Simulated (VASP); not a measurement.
# PbSe (Fm-3m) in VASP: notebook, part 2 of 2

VASP 6.6.1. Earlier steps stand in the parts before.

## 3. Relaxation of cell and atoms, r2SCAN (cell and atoms relaxed tightly for phonons)

POSCAR reads:

```
PbSe
1.0
    0.0000000000      3.0893100056      3.0893100056
    3.0893100056      0.0000000000      3.0893100056
    3.0893100056      3.0893100056      0.0000000000
Se Pb
1 1
Direct
    0.0000000000      0.0000000000      0.0000000000
    0.5000000000      0.5000000000      0.5000000000
```

INCAR.step1 reads:

```
  ALGO = Normal
  EDIFF = 1E-4
  ENCUT = 600
  GGA = PE
  ISMEAR = 0
  LASPH = T
  LCHARG = F
  LREAL = F
  LWAVE = T
  NELM = 80
  PREC = Accurate
  SIGMA = 0.01
```

INCAR.step2 reads:

```
  ALGO = Normal
  EDIFF = 1E-7
  EDIFFG = -0.001
  ENCUT = 600
  IBRION = 2
  ISIF = 3
  ISMEAR = 0
  ISTART = 1
  LASPH = T
  LCHARG = F
  LMIXTAU = T
  LREAL = F
  LWAVE = F
  METAGGA = R2SCAN
  NELM = 80
  NSW = 80
  PREC = Accurate
  SIGMA = 0.01
```

KPOINTS reads:

```
k-points
0
Gamma
  8 8 8
```

Potentials or basis: VASP PAW PBE potentials, release 64 (Se, Pb_d).

Command:

```sh
> cat potpaw_PBE.64/Se/POTCAR potpaw_PBE.64/Pb_d/POTCAR > POTCAR
> cp INCAR.step1 INCAR
> mpirun -np 1 vasp_std > vasp.out
> cp INCAR.step2 INCAR
> mpirun -np 1 vasp_std > vasp.out
```

OUTCAR:

```text
EDIFF = 1E-7
   EDIFFG = -0.001
   ENCUT = 600
   IBRION = 2
   ISIF = 3
   ISMEAR = 0
   ISTART = 1
   LASPH = T
   LREAL = F
   METAGGA = R2SCAN
   NELM = 80
   NSW = 80
   PREC = Accurate

 ion  position               nearest neighbor table
   1  0.000  0.000  0.000-   2 3.09   2 3.09   2 3.09   2 3.09   2 3.09   2 3.09
   2  0.500  0.500  0.500-   1 3.09   1 3.09   1 3.09   1 3.09   1 3.09   1 3.09

  LATTYP: Found a face centered cubic cell.
 ALAT       =     6.1786200112

  Lattice vectors:

 A1 = (   0.0000000000,   3.0893100056,   3.0893100056)
 A2 = (   3.0893100056,   0.0000000000,   3.0893100056)
 A3 = (   3.0893100056,   3.0893100056,   0.0000000000)

Analysis of symmetry for initial positions (statically):
=====================================================================
 Subroutine PRICEL returns:
 Original cell was already a primitive cell.

 Routine SETGRP: Setting up the symmetry group for a
 face centered cubic supercell.

 Subroutine GETGRP returns: Found 48 space group operations
 (whereof 48 operations were pure point group operations)
 out of a pool of 48 trial point group operations.

The static configuration has the point symmetry O_h .

Analysis of symmetry for dynamics (positions and initial velocities):
[... 218 lines left out ...]
      2     -12.8542      2.00000
      3     -12.8542      2.00000
      4     -12.8495      2.00000
      5     -12.8495      2.00000
      6      -9.3360      2.00000
      7      -1.8338      2.00000
      8       2.6745      2.00000
      9       2.6745      2.00000
     10       2.6745      2.00000
     11       9.5433      0.00000
     12       9.5433      0.00000
     13       9.5433      0.00000
     14      11.5878      0.00000
[... 377 lines left out ...]
      1     -12.9036      2.00000
      2     -12.8618      2.00000
      3     -12.8442      2.00000
      4     -12.8356      2.00000
      5     -12.8223      2.00000
      6      -8.1157      2.00000
      7      -4.0091      2.00000
      8       1.3718      2.00000
      9       1.7375      2.00000
     10       3.7259      2.00000
     11       6.2742      0.00000
     12       8.2582      0.00000
     13       8.9175      0.00000
     14      12.6399      0.00000

 [... further k-points ...]
[... 5 lines left out ...]
  --------------------------------------------------------------------------------------
  -------------------------------------------------------------------------------------
  Total       -0.0010327     -0.0010327     -0.0010327      0.0000000      0.0000000     -0.0000000
  in kB       -0.0280527     -0.0280527     -0.0280527      0.0000000      0.0000000     -0.0000000
  external PRESSURE =      -0.0280527 kB  Pullay stress =       0.0000000 kB

 VOLUME and BASIS-vectors are now :
 -----------------------------------------------------------------------------
  energy-cutoff  :      600.00
  volume of cell :       58.98
      direct lattice vectors                 reciprocal lattice vectors
     0.000000000  3.089501433  3.089501433    -0.161838410  0.161838410  0.161838410
     3.089501433  0.000000000  3.089501433     0.161838410 -0.161838410  0.161838410
     3.089501433  3.089501433 -0.000000000     0.161838410  0.161838410 -0.161838410

 POSITION                                       TOTAL-FORCE (eV/Angst)
 -----------------------------------------------------------------------------------
      3.08950      3.08950      6.17900         0.000000      0.000000      0.000000
      3.08950      3.08950      3.08950        -0.000000      0.000000     -0.000000
 -----------------------------------------------------------------------------------
    total drift:                                0.000000      0.000000      0.000000

  FREE ENERGIE OF THE ION-ELECTRON SYSTEM (eV)
  ---------------------------------------------------
  free  energy   TOTEN  =       -71.9401638706 eV

  energy  without entropy=      -71.9401638706  energy(sigma->0) =      -71.94016387

 reached required accuracy - stopping structural energy minimisation
```

OSZICAR.step1:

```text
N       E                     dE             d eps       ncg     rms          rms(c)
DAV:   1     0.155253821709E+03    0.15525E+03   -0.10841E+04   818   0.165E+03
DAV:   2     0.428459730217E+01   -0.15097E+03   -0.14788E+03   860   0.358E+02
DAV:   3    -0.819005737179E+01   -0.12475E+02   -0.12324E+02  1088   0.103E+02
DAV:   4    -0.849468475192E+01   -0.30463E+00   -0.30454E+00   856   0.188E+01
DAV:   5    -0.850326423097E+01   -0.85795E-02   -0.85794E-02  1126   0.346E+00    0.273E+00
DAV:   6    -0.819654320440E+01    0.30672E+00   -0.82818E-01  1156   0.706E+00    0.152E+00
DAV:   7    -0.819225423279E+01    0.42890E-02   -0.13006E-01   924   0.200E+00    0.845E-01
DAV:   8    -0.819581766316E+01   -0.35634E-02   -0.14359E-02   872   0.158E+00    0.163E-01
DAV:   9    -0.819535364325E+01    0.46402E-03   -0.27085E-03  1218   0.592E-01    0.586E-02
DAV:  10    -0.819544324633E+01   -0.89603E-04   -0.22992E-04   840   0.116E-01
   1 F= -.81954432E+01 E0= -.81954432E+01  d E =-.176677E-11
```

Run time: 3 min. Hardware: 1 thread of Intel Xeon Platinum 8375C at 2.90GHz (Ice Lake), shared host; peak memory 0.23 GiB.

What came out:

- Free energy: -71.9402 eV
- Relaxed volume: 29.49 Å³/atom
- Relaxed cell: a = 4.369 Å, b = 4.369 Å, c = 4.369 Å, α = 60.00°, β = 60.00°, γ = 60.00°
- Space group after relaxing (to 0.05 Å): Fm-3m (No. 225)
- Energy gained by relaxing: 0.0 meV/atom
- Ionic steps: 2
- Pressure after relaxing: 0.0 GPa
- Band gap on the k mesh: 0.67 eV, direct

Final structure:
```
Se Pb
1.0
     0.00000    3.08950    3.08950
     3.08950    0.00000    3.08950
     3.08950    3.08950    0.00000
Se Pb
1 1
Direct
  0.00000 0.00000 0.00000
  0.50000 0.50000 0.50000
```

Levels at points of the mesh, in eV from the valence-band top:
```tsv
k point	band 7	band 8	band 9	band 10	band 11	band 12	band 13	band 14
(0.00, 0.00, 0.00)	-6.38	-1.87	-1.87	-1.87	5.00	5.00	5.00	7.04
(0.50, 0.00, 0.00)	-8.88	-1.47	-1.47	0.00	0.67	2.00	2.00	9.07
(0.50, 0.50, 0.00)	-7.48	-4.89	-3.19	-3.19	4.16	5.91	5.91	6.37
```

Caveat: the PAW data sets were made with another functional, which shifts forces and pressure a little; spin-orbit coupling is left out, which as a rule narrows the gap of such compounds by several tenths of an eV. A k mesh can miss the band edges.
